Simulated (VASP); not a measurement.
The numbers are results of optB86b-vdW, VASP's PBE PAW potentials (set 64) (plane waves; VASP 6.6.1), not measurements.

The input files of a VASP run:

File POSCAR:
```
IrO2
1
    4.5559807593     0.0000000000     0.0000000000
    0.0000000000     4.5559807593     0.0000000000
    0.0000000000     0.0000000000     3.2192882498
Ir O
2 4
Direct
  0.0000000000   0.0000000000   0.0000000000
  0.5000000000   0.5000000000   0.5000000000
  0.3087027517   0.3087027517   0.0000000000
  0.8087027517   0.1912972483   0.5000000000
  0.1912972483   0.8087027517   0.5000000000
  0.6912972483   0.6912972483   0.0000000000
```

**INCAR**
```
SYSTEM = IrO2
PREC = Accurate; ENCUT = 520; LREAL = .FALSE.
LASPH = .TRUE.
EDIFF = 1E-7; NELM = 100; ALGO = Normal
LMAXMIX = 6
ISMEAR = 1; SIGMA = 0.1
GGA = MK; LUSE_VDW = .TRUE.; AGGAC = 0.0
PARAM1 = 0.1234; PARAM2 = 1.0
IBRION = 2; NSW = 30; ISIF = 4
EDIFFG = -0.01
LWAVE = .FALSE.; LCHARG = .FALSE.
```

File KPOINTS:
```
Automatic mesh
0
Gamma
7 7 10
0 0 0
```

POTCAR, in this order: Ir O (PBE.64 set). Program: vasp_std.

Output of the run:

**OSZICAR**
```
       N       E                     dE             d eps       ncg     rms          rms(c)
DAV:   1     0.479417256862E+03    0.47942E+03   -0.21469E+04  3000   0.166E+03
DAV:   2     0.232722554993E+02   -0.45615E+03   -0.44713E+03  3066   0.472E+02
DAV:   3    -0.371105674144E+02   -0.60383E+02   -0.58950E+02  4520   0.162E+02
DAV:   4    -0.395650249539E+02   -0.24545E+01   -0.24237E+01  3569   0.320E+01
DAV:   5    -0.396550135709E+02   -0.89989E-01   -0.89851E-01  4136   0.632E+00    0.450E+01
DAV:   6    -0.325613530110E+02    0.70937E+01   -0.55570E+01  4511   0.644E+01    0.219E+01
DAV:   7    -0.316576011608E+02    0.90375E+00   -0.76445E+00  4568   0.323E+01    0.137E+01
DAV:   8    -0.315453841639E+02    0.11222E+00   -0.78911E-01  4692   0.966E+00    0.134E+00
DAV:   9    -0.315410298949E+02    0.43543E-02   -0.31818E-02  3725   0.145E+00    0.649E-01
DAV:  10    -0.315378904243E+02    0.31395E-02   -0.10320E-02  4520   0.122E+00    0.150E-01
DAV:  11    -0.315377292706E+02    0.16115E-03   -0.16634E-03  3554   0.280E-01    0.527E-02
DAV:  12    -0.315377374146E+02   -0.81440E-05   -0.79271E-05  4008   0.120E-01    0.298E-02
DAV:  13    -0.315377369085E+02    0.50602E-06   -0.16588E-05  3668   0.328E-02    0.588E-03
DAV:  14    -0.315377369361E+02   -0.27559E-07   -0.55148E-07  3819   0.574E-03
   1 F= -.31537737E+02 E0= -.31537847E+02  d E =-.315377E+02
       N       E                     dE             d eps       ncg     rms          rms(c)
DAV:   1    -0.315462614256E+02   -0.85245E-02   -0.11353E+00  3008   0.831E+00    0.859E-01
DAV:   2    -0.315418834302E+02    0.43780E-02   -0.36229E-02  4037   0.175E+00    0.507E-01
DAV:   3    -0.315388483970E+02    0.30350E-02   -0.46346E-03  3987   0.559E-01    0.153E-01
DAV:   4    -0.315387476963E+02    0.10070E-03   -0.10136E-03  4016   0.256E-01    0.467E-02
DAV:   5    -0.315387416895E+02    0.60068E-05   -0.74520E-05  3759   0.900E-02    0.181E-02
DAV:   6    -0.315387407308E+02    0.95872E-06   -0.69877E-06  4136   0.206E-02    0.619E-03
DAV:   7    -0.315387409633E+02   -0.23255E-06   -0.89535E-07  3546   0.828E-03    0.270E-03
DAV:   8    -0.315387410129E+02   -0.49550E-07   -0.69449E-08  1890   0.271E-03
   2 F= -.31538741E+02 E0= -.31539068E+02  d E =-.100408E-02
       N       E                     dE             d eps       ncg     rms          rms(c)
DAV:   1    -0.315413671367E+02   -0.26262E-02   -0.20624E-01  3006   0.354E+00    0.367E-01
DAV:   2    -0.315405577736E+02    0.80936E-03   -0.65941E-03  4021   0.742E-01    0.217E-01
DAV:   3    -0.315400019551E+02    0.55582E-03   -0.85152E-04  3971   0.240E-01    0.643E-02
DAV:   4    -0.315399859419E+02    0.16013E-04   -0.18460E-04  3980   0.107E-01    0.188E-02
DAV:   5    -0.315399850571E+02    0.88487E-06   -0.12922E-05  3702   0.363E-02    0.738E-03
DAV:   6    -0.315399849135E+02    0.14357E-06   -0.12337E-06  4027   0.882E-03    0.248E-03
DAV:   7    -0.315399849517E+02   -0.38241E-07   -0.10704E-07  1760   0.301E-03
   3 F= -.31539985E+02 E0= -.31540220E+02  d E =-.224802E-02
       N       E                     dE             d eps       ncg     rms          rms(c)
DAV:   1    -0.315403644288E+02   -0.37952E-03   -0.11068E-01  3002   0.259E+00    0.132E-01
DAV:   2    -0.315403876402E+02   -0.23211E-04   -0.22053E-03  4035   0.422E-01    0.750E-02
DAV:   3    -0.315403403193E+02    0.47321E-04   -0.67100E-05  3991   0.614E-02    0.367E-02
DAV:   4    -0.315403314862E+02    0.88331E-05   -0.16430E-05  4122   0.325E-02    0.106E-02
DAV:   5    -0.315403313984E+02    0.87760E-07   -0.15367E-06  4247   0.134E-02    0.410E-03
DAV:   6    -0.315403314081E+02   -0.96320E-08   -0.82859E-08  1744   0.301E-03
   4 F= -.31540331E+02 E0= -.31540563E+02  d E =-.346456E-03
       N       E                     dE             d eps       ncg     rms          rms(c)
DAV:   1    -0.315403498782E+02   -0.18480E-04   -0.78117E-03  3004   0.689E-01    0.351E-02
DAV:   2    -0.315403516532E+02   -0.17750E-05   -0.15619E-04  4026   0.112E-01    0.197E-02
DAV:   3    -0.315403483473E+02    0.33060E-05   -0.47674E-06  4014   0.163E-02    0.970E-03
DAV:   4    -0.315403477507E+02    0.59655E-06   -0.11284E-06  3834   0.833E-03    0.265E-03
DAV:   5    -0.315403477381E+02    0.12585E-07   -0.83071E-08  1591   0.340E-03
   5 F= -.31540348E+02 E0= -.31540578E+02  d E =-.362786E-03
```

File OUTCAR:
```
------------------------ aborting loop because EDIFF is reached ----------------------------------------
  FORCE on cell =-STRESS in cart. coord.  units (eV):
  Direction    XX          YY          ZZ          XY          YZ          ZX
  --------------------------------------------------------------------------------------
  Total       -3.1490648     -3.1490648     -3.1498300      0.0000000      0.0000000      0.0000000
  in kB      -75.5037555    -75.5037555    -75.5221032      0.0000000      0.0000000      0.0000000
  external PRESSURE =     -75.5098714 kB  Pullay stress =       0.0000000 kB
  volume of cell :       66.82
      direct lattice vectors                 reciprocal lattice vectors
     4.566841054  0.000000000  0.000000000     0.218969740  0.000000000  0.000000000
    -0.000000000  4.566841054  0.000000000    -0.000000000  0.218969740  0.000000000
     0.000000000  0.000000000  3.203995032     0.000000000  0.000000000  0.312110347
  FREE ENERGIE OF THE ION-ELECTRON SYSTEM (eV)
  ---------------------------------------------------
  free  energy   TOTEN  =       -31.5403477381 eV

  energy  without entropy=      -31.5410399125  energy(sigma->0) =      -31.54057846

 reached required accuracy - stopping structural energy minimisation
```
(Selected blocks of OUTCAR.)

**CONTCAR**
```
IrO2
   1.00000000000000
     4.5668410543331790    0.0000000000000000    0.0000000000000000
    -0.0000000000000000    4.5668410543331790    0.0000000000000000
     0.0000000000000000    0.0000000000000000    3.2039950315214050
  Ir              O
     2     4
Direct
     0.0000000000000000    0.0000000000000000    0.0000000000000000
     0.5000000000000000    0.5000000000000000    0.5000000000000000
     0.3085447701010625    0.3085447701010625    0.0000000000000000
     0.8085447701010626    0.1914552298989375    0.5000000000000000
     0.1914552298989375    0.8085447701010626    0.5000000000000000
     0.6914552298989374    0.6914552298989374    0.0000000000000000
```

File OUTCAR:
```
 val. band max:        5.4131741563   @ k =   0.4286   0.0000   0.1000

 cond. band min:       5.4371220633   @ k =   0.4286   0.4286   0.1000


 Fermi energy:         5.4266704846

 k-point     1 :       0.0000    0.0000    0.0000
  band No.  band energies     occupation
      1     -15.2678      2.00000
      2     -14.1171      2.00000
      3     -13.1666      2.00000
      4     -13.1666      2.00000
      5      -3.9207      2.00000
      6      -3.6544      2.00000
      7      -2.1231      2.00000
      8      -2.1231      2.00000
      9      -1.9926      2.00000
     10       0.5525      2.00000
     11       0.7995      2.00000
     12       0.7995      2.00000
     13       2.0686      2.00000
     14       2.7281      2.00000
     15       2.7281      2.00000
     16       2.9781      2.00000
     17       3.1332      2.00000
     18       3.1332      2.00000
     19       3.1898      2.00000
     20       3.3204      2.00000
     21       3.3399      2.00000
     22       6.0159     -0.00000
     23       6.5773     -0.00000
     24       9.3546      0.00000
     25       9.4047      0.00000

 k-point     2 :       0.1429    0.0000    0.0000
  band No.  band energies     occupation
      1     -15.1940      2.00000
      2     -14.1117      2.00000
      3     -13.2590      2.00000
      4     -13.2073      2.00000
      5      -3.7273      2.00000
      6      -3.5095      2.00000
      7      -2.1073      2.00000
      8      -2.0984      2.00000
      9      -1.8617      2.00000
     10       0.4761      2.00000
     11       0.4828      2.00000
     12       0.5437      2.00000
     13       1.7082      2.00000
     14       2.1000      2.00000
     15       2.4650      2.00000
     16       3.2023      2.00000
     17       3.2161      2.00000
     18       3.3079      2.00000
     19       3.4772      2.00000
     20       3.6031      2.00000
     21       3.6209      2.00000
     22       6.3332     -0.00000
     23       6.4577     -0.00000
...
```

Unless said otherwise, spin-orbit coupling is left out, though it shifts the bands of the heavy elements here.

The compound is IrO2 in the rutile structure. This cell is one point of a volume scan, at 1.03 of the reference volume. Symmetry was kept, so distortions that lower it aren't found.
